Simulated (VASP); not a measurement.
VASP runs on InBi share one base input (PBE GGA, plane waves, VASP's PBE PAW potentials (set 64)) and change the settings named in each case.

**POSCAR**
```
InBi
14.0
  0.3442579286   0.0000000000   0.0000000000
 -0.1721289286   0.2981360714   0.0000000000
  0.0000000000   0.0000000000   1.0000000000
In Bi
1 1
Direct
  0.6620860000   0.3305200000   0.4999210000
  0.3379140000   0.6694800000   0.5000790000
```

INCAR:
```
SYSTEM = InBi
PREC = Accurate
ENCUT = 300
EDIFF = 1E-6
NELM = 100
ALGO = Normal
LREAL = .FALSE.
LASPH = .TRUE.
ISMEAR = 0
SIGMA = 0.05
GGA = PE
LMAXMIX = 4
LWAVE = .FALSE.
LCHARG = .FALSE.
ISIF = 2
```

### KPOINTS
```
Automatic mesh
0
Gamma
5 5 1
0 0 0
```

POTCAR, in this order: In_d Bi_d (PBE.64 set). Program: vasp_std.

```tsv
change	E(σ→0) (eV/atom)	largest force (eV/Å)	−TS (eV)
base run	-2.7294	0.312	-0.0039
GGA = PS	-3.0492	0.296	-0.0039
GGA_COMPAT = .FALSE., LNONCOLLINEAR = .TRUE., LSORBIT = .TRUE., MAGMOM = 0.0 0.0 0.0 0.0 0.0 0.0, program vasp_ncl	-3.1601	…	…
KPOINTS 7×7×1 Γ-centred mesh	-2.7302	0.316	-0.0021
```

### Question
Some entries are withheld; supply them.

### Answer

- GGA_COMPAT = .FALSE., LNONCOLLINEAR = .TRUE., LSORBIT = .TRUE., MAGMOM = 0.0 0.0 0.0 0.0 0.0 0.0, program vasp_ncl, largest force (eV/Å): 0.315
- GGA_COMPAT = .FALSE., LNONCOLLINEAR = .TRUE., LSORBIT = .TRUE., MAGMOM = 0.0 0.0 0.0 0.0 0.0 0.0, program vasp_ncl, −TS (eV): -0.0028

Both values differ from the base run by less than the step from the 5×5×1 to the 7×7×1 mesh changes them, so they don't show a converged effect of spin-orbit coupling on the force or the smearing entropy.

Energies of different potentials or functionals have different zeros.  The cell holds a wide vacuum, so values per volume refer to the whole cell. Unless said otherwise, spin-orbit coupling is left out, though it shifts the bands of the heavy elements here.

Left out are runs that ran out of time, are held back, or changed the cell or the kind of run, fixed moments of cells without a moment, rows past the twelfth, gaps on odd meshes, pressures of charged cells and columns that move by less than the noise.

The cell is a hypothetical, nearly flat honeycomb sheet of InBi with vacuum, not the bulk crystal, and its atoms are not relaxed.
